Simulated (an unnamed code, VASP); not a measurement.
# Be3N in two plane-wave programs, part 2 of 2

Aim: how closely do two programs agree when they are given the same cell, functional and k mesh? The cell is taken from a series of runs on this material, whose earlier steps may have relaxed, scaled, displaced or heated it; both programs get it as it stands.

VASP 6.6.1 and the unnamed code.

So far: The starting structure; VASP: relaxation of cell and atoms, PBEsol.

**3. The unnamed code: relaxation of cell and atoms, PBEsol**

Level of this step: the unnamed code beside VASP: Kohn-Sham DFT, plane waves, PBEsol (unnamed code).

The unnamed code runs on its PAW soft_1 files.

The same cell, functional, mesh and smearing now go to the unnamed code, which takes its cutoff from its data sets.

input.yaml reads:

```yaml
crystal:
  lattice:
    - [2.1865, 1.262376364, 4.086]
    - [-2.1865, 1.262376364, 4.086]
    - [0.0, -2.524752727, 4.086]
  atoms:
    - { symbol: "N", position: [0.5, 0.5, 0.5] }
    - { symbol: "N", position: [0.0, 0.0, 0.0] }
    - { symbol: Be, position: [0.076250002, 0.75, 0.423749998] }
    - { symbol: Be, position: [0.75, 0.423749998, 0.076250002] }
    - { symbol: Be, position: [0.423749998, 0.076250002, 0.75] }
    - { symbol: Be, position: [0.923749998, 0.25, 0.576250002] }
    - { symbol: Be, position: [0.25, 0.576250002, 0.923749998] }
    - { symbol: Be, position: [0.576250002, 0.923749998, 0.25] }
kpoints:
  mp_grid: { grid: [7, 7, 7] }
scf:
  occupations: { method: fermi_dirac, width: 0.05 }
hamiltonian:
  xc: pbesol
  pseudopotentials: { kind: paw, paw: { folder: soft_1 }, xc_functional: pbe }
relax:
  f_tol: 0.015
  max_steps: 70
  cell: {}
output:
  forces: true
  stress: true
```

Started as:

```console
$ dft run input.yaml --threads 4 --pin off --max-ram 10240MiB --backend cpu --events-out ev --progress --plain --runs-dir out
```

Numbers of over 12 decimals in the logs are rounded to 6 here.

What it wrote:

```text
Engine: dft, x86_64-unknown-linux-gnu
Pseudopotentials: kind: paw
Pseudopotential: N, paw, valence charge 5, recommended cutoff 420 eV (normal), soft_1/N.paw
Pseudopotential: Be, paw, valence charge 2, recommended cutoff 420 eV (normal), soft_1/Be.paw
Functional definition: PBEsol
  exchange = pbesol_x
  correlation = pbesol_c
Crystal: 8 atoms, lattice volume = 67.669 Å³
Basis set: ecut = 420 eV, 1333 PW (Γ), exchange–correlation on 72×72×72 points (8 copies of the dense FFT grid, shifted against one another)
Bands: 19, of which v1, the nominal top of the filled ones, is band 11 counted from 1 (10 counted from 0)
Symmetry: 12 space group operations
Space group: R-3c (ITA 167), of the structure as read, at distance tolerance 4.1e-5 Å
k-points: 44 of 343
Non-local potential: N, projectors of the file, l = 0: 2, l = 1: 2, l = 2: 1
Non-local potential: Be, projectors of the file, l = 0: 2, l = 1: 2, l = 2: 1
PAW form: soft (Blöchl's): semilocal exchange-correlation on the pseudo side does not see the compensation charge
PAW frozen core: N, regenerated for the run's functional, and the local potential with it (the file was generated under x = pbe(κ = 0.804, μ = 0.219515), c = pbe(β = 0.066725))
PAW frozen core: Be, regenerated for the run's functional, and the local potential with it (the file was generated under x = pbe(κ = 0.804, μ = 0.219515), c = pbe(β = 0.066725))
PAW one-centre angular grid: N, 110 points (default); XC on 64 Gauss nodes
PAW one-centre angular grid: Be, 110 points (default); XC on 64 Gauss nodes
Initial density: superposition of atomic densities (chi_scale 0.1, normalization cell, long waves kept (reshape's long-wave potential 0.02 eV rms))
Initial wavefunctions: pseudopotential atomic-orbital guess
Functional: x = pbesol(κ = 0.804, μ = 0.123457), c = pbesol(β = 0.046)
SCF iter   1: F=—  HF=-1300.546811 eV  |F-HF|=—  |Δ(HF+E_count)|=         —  Δρ=4.61e-2  dr2=1.80e0  ethr=3.10e-3  ⟨swp⟩=6.7  Hψ=4532  notcnv=0  defer=14
preconditioner: auto → Kerker (q_TF=auto, 2.262 Å⁻¹)  [metal: Δε(μ)=0.011 eV  Ē_g=11.926 eV  σ=0.050 eV  W_gap=0.05  n_scr=14 (ndim 8)  ℏωp=21.2 eV  f_vac=0.000  D(μ)=3.61/eV (n_scr^D=34)]
SCF iter   2: F=—  HF=-1300.141987 eV  |F-HF|=—  |Δ(HF+E_count)|=   4.05e-1  Δρ=2.11e-2  dr2=2.05e-1  ethr=3.10e-3  ⟨swp⟩=2.2  Hψ=1833  notcnv=0  defer=82
SCF iter   3: F=—  HF=-1300.107872 eV  |F-HF|=—  |Δ(HF+E_count)|=   3.41e-2  Δρ=9.81e-3  dr2=5.03e-2  ethr=9.32e-4  ⟨swp⟩=1.0  Hψ=754  notcnv=0  defer=82
SCF iter   4: F=—  HF=-1300.098074 eV  |F-HF|=—  |Δ(HF+E_count)|=   9.80e-3  Δρ=8.47e-4  dr2=4.63e-4  ethr=2.29e-4  ⟨swp⟩=2.0  Hψ=957  notcnv=0  defer=82
SCF iter   5: F=—  HF=-1300.098006 eV  |F-HF|=—  |Δ(HF+E_count)|=   6.79e-5  Δρ=9.91e-5  dr2=8.14e-6  ethr=2.10e-6  ⟨swp⟩=2.8  Hψ=1226  notcnv=0  defer=82
SCF iter   6: F=—  HF=-1300.098005 eV  |F-HF|=—  |Δ(HF+E_count)|=   1.50e-6  Δρ=1.64e-5  dr2=1.95e-7  ethr=3.70e-8  ⟨swp⟩=2.5  Hψ=1071  notcnv=0  defer=82
SCF iter   7: F=-1300.098005 eV  HF=-1300.098005 eV  |F-HF|=1.25e-9  |Δ(HF+E_count)|=   5.96e-8  Δρ=2.77e-6  dr2=4.85e-9  ethr=4.55e-10  ⟨swp⟩=4.0  Hψ=2242  notcnv=0
SCF 1 converged in 7 iterations: F = -1300.098005 eV  dr2 = 4.85e-9
  greatest PAW one-centre occupation: 0.793 electrons in one spin orbital (limit 2), on the N atom at site 1 (counted from 0), in its partial waves of l = 0
relax step   1: F+E_penalty+E_count = -1300.09800482 eV  Δ(F+E_penalty+E_count) = +0.000e0 eV  max|allowed force component| = 2.324e-1 eV/Å  Δτ_max = 0.0000 Å  P = -14.093 GPa  Ω = 67.669 Å³  (7 SCF iters, dr2 threshold 1.00e-7 eV, accepted)
[...]
relax step   5: F+E_penalty+E_count = -1300.43706902 eV  Δ(F+E_penalty+E_count) = -1.392e-4 eV  max|allowed force component| = 7.730e-4 eV/Å  Δτ_max = 0.0035 Å  P = -0.003 GPa  Ω = 60.686 Å³  energy of the carried Pulay correction = +7.687e-3 eV  (4 SCF iters, dr2 threshold 9.32e-8 eV, accepted)
[...]
relax step   6: F+E_penalty+E_count = -1300.43293033 eV  Δ(F+E_penalty+E_count) = +4.139e-3 eV  max|allowed force component| = 8.480e-4 eV/Å  Δτ_max = 0.0000 Å  P = -0.150 GPa  Ω = 60.686 Å³  stress off target by 1.55e-1 GPa  SCF on the basis re-selected at this cell (its energy is not comparable with the rows above)  (5 SCF iters)
[...]
relax step   7: F+E_penalty+E_count = -1300.43303395 eV  Δ(F+E_penalty+E_count) = -1.036e-4 eV  max|allowed force component| = 4.676e-5 eV/Å  Δτ_max = 0.0003 Å  P = +0.000 GPa  Ω = 60.624 Å³  energy of the carried Pulay correction = +7.505e-5 eV  (4 SCF iters, dr2 threshold 5.98e-8 eV, accepted)
[...]
relax step   8: F+E_penalty+E_count = -1300.43292628 eV  Δ(F+E_penalty+E_count) = +1.077e-4 eV  max|allowed force component| = 5.743e-5 eV/Å  Δτ_max = 0.0000 Å  P = -0.002 GPa  Ω = 60.624 Å³  stress off target by 3.60e-3 GPa  SCF on the basis re-selected at this cell (its energy is not comparable with the rows above)  (4 SCF iters)
basis re-selected at this cell: Δ(F+E_penalty+E_count) = +1.077e-4 eV, ΔP = -0.002 GPa vs the last step (what re-selecting the basis moved, of the pressure what is left beyond the Pulay correction that the steps carried, after the strain that the cell walked since its last selection, with what the two solves' SCF thresholds leave and, on support functions, any second-order correction that the steps lacked; it is no m [...]
SCF converged after 4 iterations
Free energy (F): -1300.432926 eV
Harris-Foulkes:  -1300.432926 eV  (|F-HF|=2.27e-12)
Internal energy: -1300.409836 eV  (E = F + TS)
E sigma→0 (E₀):  -1300.421381 eV
Entropy (-TS):   -0.023090 eV (-2.886 meV/atom)
Fermi energy:    9.416530 eV
--- Per-component energies (eV) ---
  E_band       = 30.308280
  E_kinetic    = 388.932848
  E_local      = -474.672672  (includes V_loc(G=0)·N_el)
  E_nonlocal   = 92.343196
  E_hartree    = 174.266242
  E_xc         = -239.902474
  E_vxc        = -275.311319  (∫ρ·V_xc dr)
  E_paw        = -586.222806  (= ΣΔE_a)
  E_vpaw       = -49.518098  (= ΣTr[D̂ρ^β])
  E_aug_tail   = 0.001810  (compensation charges beyond the density's cutoff)
  E_ewald      = -655.269365
  E_core_change = 0.113385  (= ΣΔE_core)
  E_smearing   = -0.023090  (= −TS)
  E_closure    = -0.000000  (closes the sum)
  Σ components = -1300.432926   (vs F -1300.432926, Δ=0.00e0)
--- Forces (eV/Å), atoms counted from 1 ---
  atom   1  N     -0.00000000     0.00000000     0.00000000
  atom   2  N      0.00000000     0.00000000    -0.00000000
  atom   3  Be     0.00002872     0.00004974    -0.00000000
  atom   4  Be     0.00002872    -0.00004974     0.00000000
  atom   5  Be    -0.00005743    -0.00000000     0.00000000
  atom   6  Be    -0.00002872    -0.00004974     0.00000000
  atom   7  Be    -0.00002872     0.00004974    -0.00000000
  atom   8  Be     0.00005743     0.00000000    -0.00000000
  max |Σ_I F_I| component: 1.62e-17 eV/Å
--- Stress (GPa, compression-positive) ---
       -0.003596       0.000000       0.000000
        0.000000      -0.003596       0.000000
        0.000000       0.000000       0.002045
  P = ⅓ Tr σ = -0.0017 GPa (-0.017 kbar)
--- Relaxed structure (6 steps of the walk, 6 accepted, 2 SCFs on fresh bases) ---
  F+E_penalty+E_count = -1300.43292628 eV   max|allowed force component| = 5.743e-5 eV/Å   (the final SCF, on the basis selected at the relaxed cell)
  cell:  # Å, volume = 60.6238 Å³
    - [2.106525, 1.216203, 3.943838]
    - [-2.106525, 1.216203, 3.943838]
    - [0, -2.432405, 3.943838]
  atoms:
    - { symbol: N, position: [0.5, 0.5, 0.500000] }
    - { symbol: N, position: [1.278009952477054e-19, 0, 0] }
    - { symbol: Be, position: [0.075689, 0.75, 0.424311] }
    - { symbol: Be, position: [0.75, 0.424311, 0.075689] }
    - { symbol: Be, position: [0.424311, 0.075689, 0.75] }
    - { symbol: Be, position: [0.924311, 0.250000, 0.575689] }
    - { symbol: Be, position: [0.25, 0.575689, 0.924311] }
    - { symbol: Be, position: [0.575689, 0.924311, 0.250000] }
```

Elapsed: 6.3 s, on 4 threads of AMD EPYC 7B13 (Zen 3), shared host; peak memory 0.46 GiB.

The column dr2 measures how far the density is from self-consistency, as an energy; F and HF (Harris–Foulkes) agree once it is small.

**4. Differences**

Known differences besides the potentials themselves: the cutoff is 420 eV in the unnamed code and 600 eV in VASP; the unnamed code makes its cores anew for this functional, VASP keeps those of its PBE data sets; the unnamed code adds a Pulay correction to the stress that steers its cell, VASP none. Total energies have different zeros and are not compared.

Compared:

```tsv
quantity	unnamed code	VASP	difference
volume (Å³)	60.62	60.74	-0.20 %
edge a after relaxation, in the typed setting (Å)	4.634	4.637	-0.08 %
```

**5. Summary of results**

* difference in volume (relaxation of cell and atoms, PBEsol): -0.20 %

In words: The difference in volume is -0.20 % (relaxation of cell and atoms, PBEsol), within the 1.2 % picked in this series as the mark of a large difference, as far as the stopping tolerances let one tell. How closely two codes agree says nothing of how well the functional describes the real material.

[Lines on the potential files, build, host, timing and source positions are cut from VASP's logs without a mark.]

[Logs are printed without paths, hosts, clocks, repeated set-up lines and the standing remarks that a program may print on its own settings, such as how far it seeks lower states.]

[Hosts, paths, dates, database ids (printed as entryN), source tags and the programs' standing remarks are cut or masked in the printed files.]

[VASP runs that did not converge can be left out without a line of their own.]
